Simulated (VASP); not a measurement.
VASP runs on BaTe (space group Fm-3m) share one base input (PBE GGA, plane waves, VASP's PBE PAW potentials (set 64)) and change the settings named in each case.

**KPOINTS**
```
Automatic mesh
0
Gamma
6 6 6
0 0 0
```

### INCAR
```
# general
SYSTEM =BaTe
PREC   =Accurate
ENCUT  =300   # plane-wave cut-off (eV)
LREAL  =.FALSE.   # projection in real space or not
LASPH  =.TRUE.

# electronic loop
EDIFF  =1E-6
NELM   =100   # most electronic steps
ALGO   =Normal   # blocked Davidson
LMAXMIX=4   # l cut-off of mixed one-centre charges

# smearing
ISMEAR =-1
SIGMA  =0.05   # width (eV)

# functional
GGA    =PE

# ions
ISIF   =2

# output
LWAVE  =.FALSE.
LCHARG =.FALSE.
```

### POSCAR
```
BaTe
1
    0.0000000000     3.4665770000     3.4665770000
    3.4665770000     0.0000000000     3.4665770000
    3.4665770000     3.4665770000     0.0000000000
Ba Te
1 1
Direct
  0.0000000000   0.0000000000   0.0000000000
  0.5000000000   0.5000000000   0.5000000000
```

POTCAR, in this order: Ba_sv Te (PBE.64 set). Program: vasp_std.

```json
[
 {"change": "base run", "E(σ→0) (eV/atom)": "-4.2958", "pressure (GPa)": "2.19"},
 {"change": "GGA removed, POTCAR Ba_sv Te (LDA.64 set)", "E(σ→0) (eV/atom)": "-4.8046", "pressure (GPa)": "(withheld)"},
 {"change": "GGA_COMPAT = .FALSE., LNONCOLLINEAR = .TRUE., LSORBIT = .TRUE., MAGMOM = 0.0 0.0 0.0 0.0 0.0 0.0, program vasp_ncl", "E(σ→0) (eV/atom)": "-4.4409", "pressure (GPa)": "2.19"},
 {"change": "KPOINTS 5×5×5 Γ-centred mesh", "E(σ→0) (eV/atom)": "-4.2949", "pressure (GPa)": "(withheld)"}
]
```

What belongs in the gaps?

- KPOINTS 5×5×5 Γ-centred mesh, pressure (GPa): 2.21
- GGA removed, POTCAR Ba_sv Te (LDA.64 set), pressure (GPa): -0.55

Energies of different potentials or functionals have different zeros.  Unless said otherwise, spin-orbit coupling is left out, though it shifts the bands of the heavy elements here. At 300 eV the pressure can carry a Pulay error.

Left out are runs that ran out of time, are held back, or changed the cell or the kind of run, fixed moments of cells without a moment, rows past the twelfth, gaps on odd meshes, pressures of charged cells and columns that move by less than the noise.

The structure comes from a computed database's BaTe entry; how it stands against other phases isn't given here. The cell was not relaxed at this level, its lattice was scaled by up to 2.5 %.
